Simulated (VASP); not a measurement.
A VASP 6.6.1 single-point calculation on CsH

INCAR

```
LWAVE = .FALSE.
LREAL = .FALSE.
EDIFF = 1E-7
NELM = 82
SIGMA = 5
ISMEAR = 0
ISIF = 2
PREC = Accurate
IBRION = -1
NBANDS = 12
GGA = PE
LCHARG = .FALSE.
ENCUT = 520
LASPH = .TRUE.
NSW = 0
```

KPOINTS

```
KPOINTS created by Atomic Simulation Environment
0
Gamma
6 6 6
0 0 0
```

POSCAR

```
Cs H
 1.0000000000000000
    -0.0533596659000000    3.4418149541999998    3.4418149541999998
     3.4418149541999998   -0.0533596659000000    3.4418149541999998
     3.4418149541999998    3.4418149541999998   -0.0533596659000000
 Cs  H
   1   1
Cartesian
 -0.0103699517985248 -0.0103699517985248 -0.0103699517985248
  1.7179375124235250  1.7179375124235250  1.7179375124235248
```

The recommended PBE PAW datasets give the neutral cell 10 valence electrons.

Command

```
mpirun -np 1 vasp_std
```

Q: Predict the outcome of this run.

A: It converged. Results: gap between bands v and c on the k mesh 4.04 eV; least direct gap on the k mesh 4.06 eV; pressure 2.0 GPa. Band v is the last that the valence electrons fill when counted band by band, and c is the next.

OSZICAR

```
N       E                     dE             d eps       ncg     rms          rms(c)
DAV:   1     0.422328940068E+02    0.42233E+02   -0.37843E+03   768   0.654E+02
DAV:   2    -0.386461794143E+01   -0.46098E+02   -0.43488E+02  1004   0.104E+02
DAV:   3    -0.806287016426E+01   -0.41983E+01   -0.41640E+01   972   0.358E+01
DAV:   4    -0.810883839700E+01   -0.45968E-01   -0.45853E-01   884   0.423E+00
DAV:   5    -0.810929921172E+01   -0.46081E-03   -0.45726E-03   996   0.317E-01    0.168E+00
DAV:   6    -0.797293432308E+01    0.13636E+00   -0.13118E-01   900   0.140E+00    0.486E-01
DAV:   7    -0.795991894227E+01    0.13015E-01   -0.35012E-02   880   0.731E-01    0.139E-01
DAV:   8    -0.796079151790E+01   -0.87258E-03   -0.31957E-03   852   0.259E-01    0.285E-02
DAV:   9    -0.796081950837E+01   -0.27990E-04   -0.70943E-05   968   0.376E-02    0.142E-02
DAV:  10    -0.796081764186E+01    0.18665E-05   -0.22700E-05   920   0.239E-02    0.304E-03
DAV:  11    -0.796081839486E+01   -0.75300E-06   -0.14242E-06   904   0.550E-03    0.251E-03
DAV:  12    -0.796081808791E+01    0.30695E-06   -0.10890E-06   844   0.582E-03    0.490E-04
DAV:  13    -0.796081821063E+01   -0.12272E-06   -0.61705E-08   600   0.676E-04    0.282E-04
DAV:  14    -0.796081825698E+01   -0.46355E-07   -0.59317E-08   412   0.492E-04
   1 F= -.79608183E+01 E0= -.37903333E+01  d E =-.834097E+01
```

These settings aren't sound, so the numbers aren't properties of the crystal.

The fault: smearing far too wide.

On sound settings PBE gives a gap of 2.87 eV on its mesh and a pressure of 0.2 GPa for the intended cell. This run's energy (σ→0) differs from it by 326 meV an atom.

Time and hardware: the VASP run behind this (2 atoms in its input) took 26 s (wall time) on one MPI rank of Intel Xeon Platinum 8488C. The host was shared, so the time is rough.
